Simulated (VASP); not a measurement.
Method: LDA (Ceperley-Alder, Perdew-Zunger), VASP's LDA PAW potentials (set 64) (plane waves; VASP 6.6.1).

VASP ran on this input.

INCAR:
```
ALGO = Normal
EDIFF = 1E-6
EDIFFG = -0.02
ENCUT = 500
IBRION = 2
ISIF = 3
ISMEAR = 0
LASPH = .True.
LCHARG = .False.
LMAXMIX = 4
LREAL = .False.
LWAVE = .False.
NELM = 100
NSW = 40
PREC = Accurate
PSTRESS = 450
SIGMA = 0.05
SYSTEM = KBr
```

File POSCAR:
```
KBr
1
   -0.0000000000     2.6466291068     2.6466291068
    2.6466291068     0.0000000000     2.6466291068
    2.6466291068     2.6466291068     0.0000000000
K Br
1 1
Direct
  0.0000000000   0.0000000000   0.0000000000
  0.5000000000   0.5000000000   0.5000000000
```

KPOINTS:
```
Automatic mesh
0
Gamma
9 9 9
0 0 0
```

POTCAR, in this order: K_sv Br (LDA.64 set). Program: vasp_std.

Question: What does the run give for the energy per atom (σ→0), without the pressure–volume term?

Answer: 
The energy per atom (σ→0) is -2.272 eV/atom.

OSZICAR:
```
...
DAV:   6    -0.456872075077E+01    0.16989E+00   -0.24668E-01  1000   0.353E+00    0.105E+01
DAV:   7    -0.455040953334E+01    0.18311E-01   -0.20853E-01  1076   0.308E+00    0.123E+00
DAV:   8    -0.454375406087E+01    0.66555E-02   -0.42075E-02  1000   0.187E+00    0.224E-01
DAV:   9    -0.454385969169E+01   -0.10563E-03   -0.14853E-03  1088   0.316E-01    0.128E-01
DAV:  10    -0.454383721653E+01    0.22475E-04   -0.25951E-04  1052   0.191E-01    0.843E-02
DAV:  11    -0.454382447371E+01    0.12743E-04   -0.57521E-05  1080   0.773E-02    0.338E-02
DAV:  12    -0.454382465638E+01   -0.18268E-06   -0.52784E-06  1184   0.207E-02
   1 F= 0.58700220E+01 E0= 0.58700220E+01  d E =0.587002E+01
```

The compound is KBr in the rock salt structure. It was relaxed first under an external pressure of 45 GPa. At this pressure real KBr takes the CsCl structure, so the rock salt phase is hypothetical here. With PSTRESS set, F and E0 in the last line of OSZICAR include the pressure–volume term.
